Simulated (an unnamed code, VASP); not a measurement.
# H2W2NO2 (W2N(OH)2 MXene monolayer) in two plane-wave programs, part 2 of 2

One calculation is typed for both programs; each brings its own data sets. How far apart do they land? The cell is taken from a series of runs on this material, whose earlier steps may have relaxed, scaled, displaced or heated it; both programs get it as it stands.

VASP 6.6.1 and the unnamed code.

So far: Set-up; the unnamed code: single point, RPBE with D3(BJ).

### Step 3. VASP: single point, RPBE with D3(BJ)

Level of this step: RPBE with D3(BJ), no spin polarisation; plane waves and PAW (H, O, W, N) (VASP).

The same cell, functional, mesh and smearing now go to VASP, with its own data sets.

Lines of VASP's logs that name or quote its potential files are left out.

INCAR

```
SYSTEM = H2W2NO2
PREC = Accurate
ENCUT = 520
EDIFF = 1E-06
NELM = 120
ISMEAR = -1
SIGMA = 0.02585
LREAL = .FALSE.
ALGO = Normal
GGA = RP
IVDW = 12
NBANDS = 22
LASPH = .TRUE.
LORBIT = 11
LWAVE = .FALSE.
LCHARG = .FALSE.
ISIF = 2
LDIPOL = .TRUE.
IDIPOL = 3
DIPOL = 0.5 0.5 0.5
LVHAR = .TRUE.
GGA_COMPAT = .FALSE.
NELMDL = -8
KPAR = 2
```

POSCAR

```
H2W2NO2
1.0
    2.7406029313      0.0000000000      0.0000000000
   -1.3703014656      2.3734317602      0.0000000000
    0.0000000000      0.0000000000     25.7799158293
H O W N
2 2 2 1
Direct
    0.3333333333      0.6666666667      0.3491089754
    0.6666666667      0.3333333333      0.6508910246
    0.3333333333      0.6666666667      0.3870415632
    0.6666666667      0.3333333333      0.6129584368
    0.6666666667      0.3333333333      0.4443632467
    0.3333333333      0.6666666667      0.5556367533
    0.0000000000      0.0000000000      0.5000000000
```

KPOINTS

```
Automatic mesh
0
Gamma
18 18 1
0 0 0
```

Potentials, in the order of the species: H, O, W and N (PBE family, release 64).

Launch:

```bash
> mpirun -np 2 vasp_std
```

Numbers of over 12 decimals in the logs are rounded to 6 here.

Output:

```text
[banner, memory and clock lines left out]
running    2 mpi-ranks, on    1 nodes
 distrk:  each k-point on    1 cores,    2 groups
 distr:  one band on    1 cores,    1 groups

 POSCAR found type information on POSCAR H O W N
 POSCAR found :  4 types and       7 ions
|                                                                             |
|               ----> ADVICE to this user running VASP <----                  |
|                                                                             |
|     You enforced a specific xc type in the INCAR file but a different       |
|     [... a line on the potential file left out ...]
|     I HOPE YOU KNOW WHAT YOU ARE DOING!                                     |
|                                                                             |

 LDA part: xc-table for (Slater+PW92), standard interpolation
 POSCAR, INCAR and KPOINTS ok, starting setup
 FFT: planning ... GRIDC
 FFT: planning ... GRID_SOFT
 FFT: planning ... GRID
 WAVECAR not read
 entering main loop
       N       E                     dE             d eps       ncg     rms          rms(c)
DAV:   1     0.261505224729E+03    0.26151E+03   -0.13196E+04  1644   0.114E+03
DAV:   2    -0.276660449157E+02   -0.28917E+03   -0.27786E+03  2382   0.303E+02
DAV:   3    -0.574354602890E+02   -0.29769E+02   -0.29177E+02  2086   0.105E+02
DAV:   4    -0.583326060206E+02   -0.89715E+00   -0.87924E+00  2370   0.192E+01
DAV:   5    -0.583504579514E+02   -0.17852E-01   -0.17827E-01  2164   0.231E+00
DAV:   6    -0.583510659081E+02   -0.60796E-03   -0.60755E-03  2354   0.357E-01
DAV:   7    -0.583510842102E+02   -0.18302E-04   -0.18299E-04  2214   0.524E-02
DAV:   8    -0.583510849561E+02   -0.74594E-06   -0.74591E-06  2082   0.949E-03    0.458E+01
DAV:   9    -0.519407379638E+02    0.64103E+01   -0.29532E+01  2180   0.343E+01    0.188E+01
DAV:  10    -0.515583830406E+02    0.38235E+00   -0.20432E+00  2348   0.113E+01    0.104E+01
DAV:  11    -0.515173865837E+02    0.40996E-01   -0.54286E-01  2242   0.582E+00    0.252E+00
DAV:  12    -0.514897191657E+02    0.27667E-01   -0.15360E-01  2400   0.280E+00    0.354E-01
DAV:  13    -0.514912282636E+02   -0.15091E-02   -0.40600E-02  2204   0.116E+00    0.325E-01
DAV:  14    -0.514886285809E+02    0.25997E-02   -0.38961E-03  2212   0.411E-01    0.238E-01
DAV:  15    -0.514882855137E+02    0.34307E-03   -0.14256E-03  2340   0.207E-01    0.428E-02
DAV:  16    -0.514882060607E+02    0.79453E-04   -0.17985E-04  2324   0.848E-02    0.253E-02
DAV:  17    -0.514881973636E+02    0.86970E-05   -0.49299E-05  2196   0.408E-02    0.112E-02
DAV:  18    -0.514881880434E+02    0.93202E-05   -0.11650E-04  2230   0.491E-02    0.914E-03
DAV:  19    -0.514881942042E+02   -0.61609E-05   -0.49011E-05  2112   0.203E-02    0.805E-03
DAV:  20    -0.514881979557E+02   -0.37515E-05   -0.32231E-05  2088   0.141E-02    0.479E-03
DAV:  21    -0.514881992656E+02   -0.13099E-05   -0.31839E-06  1600   0.857E-03    0.224E-03
DAV:  22    -0.514882013722E+02   -0.21066E-05   -0.23861E-06  1414   0.734E-03    0.196E-03
DAV:  23    -0.514882022335E+02   -0.86130E-06   -0.33749E-07  1378   0.346E-03
   1 F= -.61046276E+02 E0= -.61043529E+02  d E =-.549397E-02
```

Hardware: 2 MPI ranks of Intel Xeon Platinum 8488C (Sapphire Rapids), shared host.

Parts of OUTCAR (step 3):

```text
ion  position               nearest neighbor table
   1  0.333  0.667  0.349-   3 0.98
   2  0.667  0.333  0.651-   4 0.98
   3  0.333  0.667  0.387-   1 0.98   5 2.17   5 2.17   5 2.17
   4  0.667  0.333  0.613-   2 0.98   6 2.17   6 2.17   6 2.17
   5  0.667  0.333  0.444-   7 2.14   7 2.14   7 2.14   3 2.17   3 2.17   3 2.17   6 3.28   6 3.28
                             6 3.28
   6  0.333  0.667  0.556-   7 2.14   7 2.14   7 2.14   4 2.17   4 2.17   4 2.17   5 3.28   5 3.28
                             5 3.28
   7  0.000  0.000  0.500-   5 2.14   6 2.14   6 2.14   5 2.14   5 2.14   6 2.14

  LATTYP: Found a hexagonal cell.
 ALAT       =     2.7406029313
 C/A-ratio  =     9.4066584892

 Subroutine GETGRP returns: Found 12 space group operations
 (whereof 12 operations were pure point group operations)

The static configuration has the point symmetry D_3d.

 Found     37 irreducible k-points:

   k-points           NKPTS =     37   k-points in BZ     NKDIM =     37   number of bands    NBANDS=     22

   dimension x,y,z NGX =    20 NGY =   20 NGZ =  192
   dimension x,y,z NGXF=    40 NGYF=   40 NGZF=  384

   ENCUT  =  520.0 eV  38.22 Ry    6.18 a.u.   5.10  5.10 47.93*2*pi/ulx,y,z

   NELECT =      31.0000    total number of electrons

 k-points in reciprocal lattice and weights: Automatic mesh
   0.00000000  0.00000000  0.00000000       0.003
   0.05555556  0.00000000  0.00000000       0.019
   0.11111111  0.00000000  0.00000000       0.019
   0.16666667  0.00000000  0.00000000       0.019
   0.22222222  0.00000000  0.00000000       0.019
   0.27777778  0.00000000  0.00000000       0.019
   0.33333333  0.00000000  0.00000000       0.019
   0.38888889  0.00000000  0.00000000       0.019
   0.44444444  0.00000000  0.00000000       0.019
[...]
0.33333333  0.27777778  0.00000000       0.037
   0.33333333  0.33333333  0.00000000       0.006

 dipolmoment           0.000000      0.000000     -0.000000 electrons x Angstroem

 average (electrostatic) potential at core
       1 -41.4218       2 -41.4218       3 -77.4261       4 -77.4261       5 -45.7202
       6 -45.7202       7 -69.3881

 E-fermi :   1.3131

 k-point     1 :       0.0000    0.0000    0.0000
  band No.  band energies     occupation
    ...
     16      -0.1362      2.00000
     17       1.0519      1.99992
     18       1.0911      1.99963
     19       1.2088      1.96529
     20       1.2088      1.96529
     21       2.6943      0.00000
     22       2.6943      0.00000

 k-point     2 :       0.0556    0.0000    0.0000
  band No.  band energies     occupation
    ...
     16      -0.0435      2.00000
     17       1.0594      1.99989
     18       1.1402      1.99752
     19       1.1818      1.98763
     20       1.2749      1.62908
     21       2.7226      0.00000
     22       2.7416      0.00000

 k-point     3 :       0.1111    0.0000    0.0000
  band No.  band energies     occupation
    ...
     14      -0.9897      2.00000
     15      -0.0541      2.00000
     16       0.2379      2.00000
     17       0.7677      2.00000
     18       1.3297      0.68907
     19       1.4245      0.02649
     20       1.4730      0.00411
     21       2.8640      0.00000
     22       2.8840      0.00000

 Edisp (eV)   -9.55807

  Total      -0.48444    -0.48444     0.26085    -0.00000     0.00000     0.00000
  in kB      -4.62856    -4.62856     2.49231    -0.00000     0.00000     0.00000
  external pressure =       -2.25 kB  Pullay stress =        0.00 kB

  energy-cutoff  :      520.00
  volume of cell :      167.69
      direct lattice vectors                 reciprocal lattice vectors
     2.740602931  0.000000000  0.000000000     0.364883212  0.210665421  0.000000000
    -1.370301466  2.373431760  0.000000000     0.000000000  0.421330841  0.000000000
     0.000000000  0.000000000 25.779915829     0.000000000  0.000000000  0.038789886

 POSITION                                       TOTAL-FORCE (eV/Angst)
 -----------------------------------------------------------------------------------
     -0.00000      1.58229      9.00000        -0.000000      0.000000     -0.058344
      1.37030      0.79114     16.77992        -0.000000     -0.000000      0.058344
     -0.00000      1.58229      9.97790         0.000000      0.000000      0.038192
      1.37030      0.79114     15.80202        -0.000000      0.000000     -0.038192
      1.37030      0.79114     11.45565        -0.000000      0.000000     -0.059047
     -0.00000      1.58229     14.32427         0.000000     -0.000000      0.059047
      0.00000      0.00000     12.88996        -0.000000      0.000000      0.000000
 -----------------------------------------------------------------------------------
    total drift:                                0.000000     -0.000000     -0.000000

  FREE ENERGIE OF THE ION-ELECTRON SYSTEM (eV)
  ---------------------------------------------------
  free  energy   TOTEN  =       -61.0462755423 eV

  energy  without entropy=      -61.0407815729  energy(sigma->0) =      -61.04352856

 vacuum level on the upper side and lower side of the slab         3.786         3.786

 total charge
# of ion       s       p       d       tot
------------------------------------------
    1        0.609   0.119   0.000   0.729
    2        0.609   0.119   0.000   0.729
    3        1.555   3.605   0.000   5.160
    4        1.555   3.605   0.000   5.160
    5        0.574   0.721   4.451   5.746
    6        0.574   0.721   4.451   5.746
    7        1.229   2.599   0.000   3.828
--------------------------------------------------
tot          6.706  11.489   8.902  27.097

[... 3 further parts left out ...]
```

This run has no spin polarisation, so a moment on W, if there is one, isn't seen. Its electron count is odd, so without a moment it is a metal by construction. The data set W keeps the semicore shell frozen, which is cheaper and a little less accurate.

### Step 4. Side by side

Known differences besides the potentials themselves: the data sets hold 47 valence electrons in the unnamed code (on its default PAW (the set named soft_2) files) and 31 in VASP; the cutoff is 420 eV in the unnamed code and 520 eV in VASP; the unnamed code makes its cores anew for this functional, VASP keeps those of its PBE data sets. Total energies have different zeros and are not compared.

Compared:

```tsv
quantity	unnamed code	VASP	difference
work function, lower of the two faces (eV)	2.49	2.47	+0.01
work function, higher of the two faces (eV)	2.49	2.47	+0.01
```

Where the cell holds vacuum, a pressure given here is an average over it and none of the material.

### Step 5. VASP: single point, PBE, spin-orbit coupling

A single point takes one fixed geometry, so differences don't come from the geometry; what else differs is listed under the comparison.

INCAR

```
SYSTEM = H2W2NO2
PREC = Accurate
ENCUT = 520
EDIFF = 1E-06
NELM = 200
ISMEAR = -1
SIGMA = 0.02585
LREAL = .FALSE.
ALGO = Normal
GGA = PE
LNONCOLLINEAR = .TRUE.
MAGMOM = 0 0 0 0 0 0 0 0 0 0 0 0 0 0 0 0 0 0 0 0 0
NBANDS = 44
GGA_COMPAT = .FALSE.
LASPH = .TRUE.
LSORBIT = .TRUE.
LMAXMIX = 4
LORBIT = 11
LWAVE = .FALSE.
LCHARG = .FALSE.
ISIF = 2
LDIPOL = .TRUE.
IDIPOL = 3
DIPOL = 0.5 0.5 0.5
LVHAR = .TRUE.
NELMDL = -8
KPAR = 2
```

POSCAR is that of step 3.

KPOINTS

```
Automatic mesh
0
Gamma
12 12 1
0 0 0
```

Launch:

```bash
> mpirun -np 2 vasp_ncl
```

Output:

```text
[banner, memory and clock lines left out]
running    2 mpi-ranks, on    1 nodes
[...]
LDA part: xc-table for (Slater+PW92), standard interpolation
 POSCAR, INCAR and KPOINTS ok, starting setup
[...]
entering main loop
       N       E                     dE             d eps       ncg     rms          rms(c)
DAV:   1     0.267681752148E+03    0.26768E+03   -0.13363E+04  1712   0.116E+03
DAV:   2    -0.232812225374E+02   -0.29096E+03   -0.27651E+03  2304   0.314E+02
DAV:   3    -0.599067318360E+02   -0.36626E+02   -0.35589E+02  2088   0.114E+02
DAV:   4    -0.613167265384E+02   -0.14100E+01   -0.13611E+01  2328   0.226E+01
[...]
DAV:  21    -0.543423569830E+02   -0.41703E-05   -0.18729E-05  2272   0.166E-02    0.503E-03
DAV:  22    -0.543423598819E+02   -0.28988E-05   -0.98914E-06  1876   0.985E-03    0.316E-03
DAV:  23    -0.543423605067E+02   -0.62489E-06   -0.10575E-06  1384   0.490E-03
   1 F= -.54342361E+02 E0= -.54338230E+02  d E =-.826070E-02  mag=    -0.0000    -0.0000    -0.0000
```

Hardware: 2 MPI ranks of Intel Xeon Platinum 8488C (Sapphire Rapids), shared host.

Parts of OUTCAR (step 5):

```text
  Total        7.4086939      7.4086939      6.2182703      0.0000000      0.0000000      0.0000000
  in kB       70.7860818     70.7860818     59.4122250      0.0000000      0.0000000      0.0000000
  external PRESSURE =      66.9947962 kB  Pullay stress =       0.0000000 kB

 POSITION                                       TOTAL-FORCE (eV/Angst)
 -----------------------------------------------------------------------------------
     -0.00000      1.58229      9.00000         0.000000     -0.000000     -0.346435
      1.37030      0.79114     16.77992         0.000000      0.000000      0.346435
     -0.00000      1.58229      9.97790         0.000000      0.000000      0.131727
      1.37030      0.79114     15.80202        -0.000000      0.000000     -0.131727
      1.37030      0.79114     11.45565         0.000000     -0.000000     -1.537652
     -0.00000      1.58229     14.32427         0.000000      0.000000      1.537652
      0.00000      0.00000     12.88996         0.000000      0.000000      0.000000
 -----------------------------------------------------------------------------------
    total drift:                                0.000000     -0.000000     -0.000000

  FREE ENERGIE OF THE ION-ELECTRON SYSTEM (eV)
  ---------------------------------------------------
  free  energy   TOTEN  =       -54.3423605067 eV

  energy  without entropy=      -54.3340998097  energy(sigma->0) =      -54.33823016

 magnetization (x)
# of ion       s       p       d       tot
------------------------------------------
    1        0.000   0.000   0.000   0.000
    2        0.000   0.000   0.000   0.000
    3        0.000   0.000   0.000   0.000
    4        0.000   0.000   0.000   0.000
    5       -0.000  -0.000   0.000  -0.000
    6       -0.000  -0.000   0.000  -0.000
    7        0.000   0.000   0.000   0.000
--------------------------------------------------
tot         -0.000  -0.000   0.000  -0.000

 magnetization (y)
# of ion       s       p       d       tot
------------------------------------------
    1       -0.000   0.000   0.000  -0.000
    2       -0.000   0.000   0.000  -0.000
    3       -0.000  -0.000   0.000  -0.000
    4       -0.000  -0.000   0.000  -0.000
    5       -0.000  -0.000  -0.000  -0.000
    6       -0.000  -0.000   0.000   0.000
    7        0.000   0.000   0.000   0.000
--------------------------------------------------
tot         -0.000  -0.000   0.000  -0.000

 magnetization (z)
# of ion       s       p       d       tot
------------------------------------------
    1        0.000   0.000   0.000   0.000
    2        0.000   0.000   0.000   0.000
    3        0.000   0.000   0.000   0.000
    4        0.000   0.000   0.000   0.000
    5        0.000   0.000   0.000   0.000
    6        0.000   0.000   0.000   0.000
    7        0.000   0.000   0.000   0.000
--------------------------------------------------
tot          0.000   0.000   0.000   0.000

[... 1 part as in an earlier step ...]

[... 2 further parts left out ...]
[key lines of the parts left out:]
E-fermi :   1.0884
```

### Step 6. The unnamed code: single point, PBE, spin-orbit coupling

The same cell, functional, mesh and smearing now go to the unnamed code, which takes its cutoff from its data sets.

The cell is taken from a series of runs on this material, whose earlier steps may have relaxed, scaled, displaced or heated it; both programs get it as it stands.

input.yaml

```yaml
crystal:
  lattice:
    - [2.7406029313, 0.0, 0.0]
    - [-1.3703014656, 2.3734317602, 0.0]
    - [0.0, 0.0, 25.7799158293]
  atoms:
    - { symbol: H, position: [0.3333333333, 0.6666666667, 0.3491089754] }
    - { symbol: O, position: [0.3333333333, 0.6666666667, 0.3870415632] }
    - { symbol: W, position: [0.6666666667, 0.3333333333, 0.4443632467] }
    - { symbol: "N", position: [0.0, 0.0, 0.5] }
    - { symbol: W, position: [0.3333333333, 0.6666666667, 0.5556367533] }
    - { symbol: O, position: [0.6666666667, 0.3333333333, 0.6129584368] }
    - { symbol: H, position: [0.6666666667, 0.3333333333, 0.6508910246] }
kpoints:
  mp_grid: { grid: [12, 12, 1] }
  band_path:
    path: [[0, 0, 0], [0.5, 0, 0], [0.33333333, 0.33333333, 0], [0, 0, 0]]
    npoints: 16
hamiltonian:
  xc: pbe
  pseudopotentials: { kind: paw_fr }
magnetization:
  noncollinear: true
  spin_orbit: true
scf:
  occupations: { method: fermi_dirac, width: 0.02585 }
  convergence: { dr2_threshold: 1.0e-09 }
efield:
  axis: 3
  dipole_correction: true
  ramp_position: 0.97
  ramp_width: 0.06
  amplitude: 0
output:
  write_potential: true
  write_density: true
  volumetric_format: npy
```

Launch:

```bash
> dft run input.yaml --threads 4 --pin off --max-ram 6144MiB --backend cpu --events-out ev --progress --plain --runs-dir out
```

Output:

```text
[...]
non-collinear run that drives no moment, with spin-orbit: no starting moment large enough to seed its density (crystal.atoms[].spin), no starting occupations that ask for one, no magnetisation constraint and no magnetic field, so the semilocal B_xc is pinned to zero
Crystal: 7 atoms, lattice volume = 167.689 Å³
[...]
k-point 1: bands = [... 43 lower, 2.1481, 2.7782, 2.7782, 3.1802, 3.1802, 3.9082, 3.9082, 4.2208, ... 11 higher]
  k-point 2: bands = [... 43 lower, 1.5881, 2.9549, 2.9549, 3.4071, 3.4071, 3.7899, 3.7899, 4.6497, ... 11 higher]
  k-point 18: bands = [... 43 lower, 3.3897, 3.6477, 3.6477, 3.9303, 3.9303, 5.8330, 5.8330, 5.9751, ... 11 higher]
[key lines of the parts left out:]
SCF converged after 21 iterations
Magnetization: |M| = 0.0000 μB,  M = (+0.0000, +0.0000, +0.0000) μB
Free energy (F): -22367.351348 eV
Fermi energy:    4.326123 eV
Dipole field:    D = 0.000001 V/Å  (p = 0.000000 e·Å, saw-weighted, corrected)
Work function:   Φ+ = 2.7679 eV   Φ− = 2.7680 eV
```

It took 1.8 min on 4 threads of Arm Neoverse N1, shared host.

### Step 7. Side by side

What differs besides the data sets and the points named for the pairs above, as far as they apply: spin-orbit coupling enters by fully relativistic files in the unnamed code and inside the spheres in VASP; the data sets hold 47 valence electrons in the unnamed code (on its fully relativistic PAW (standard-fr) files) and 31 in VASP. Total energies have different zeros and are not compared.

Both answers:

```tsv
quantity	unnamed code	VASP	difference
work function, lower of the two faces (eV)	2.77	2.75	+0.01
work function, higher of the two faces (eV)	2.77	2.75	+0.01
```

Where the cell holds vacuum, a pressure given here is an average over it and none of the material.

### Step 8. Outcome

| Quantity | Value |
| --- | --- |
| difference in work function, higher of the two faces (single point, RPBE with D3(BJ)) | 0.014 eV |
| difference in work function, higher of the two faces (single point, PBE, spin-orbit coupling) | 0.014 eV |

What this shows: The difference in work function, higher of the two faces is 0.014 eV (single point, RPBE with D3(BJ)). The data sets hold unlike numbers of valence electrons (47 in the unnamed code and 31 in VASP), so part of the differences may come from the potentials. How closely two codes agree says nothing of how well the functional describes the real material.

[Lines on the potential files, build, host, timing and source positions are cut from VASP's logs without a mark.]

[Logs are printed without paths, hosts, clocks, repeated set-up lines and the standing remarks that a program may print on its own settings, such as how far it seeks lower states.]

[Hosts, paths, dates, database ids (printed as entryN), source tags and the programs' standing remarks are cut or masked in the printed files.]

[VASP runs that did not converge can be left out without a line of their own.]
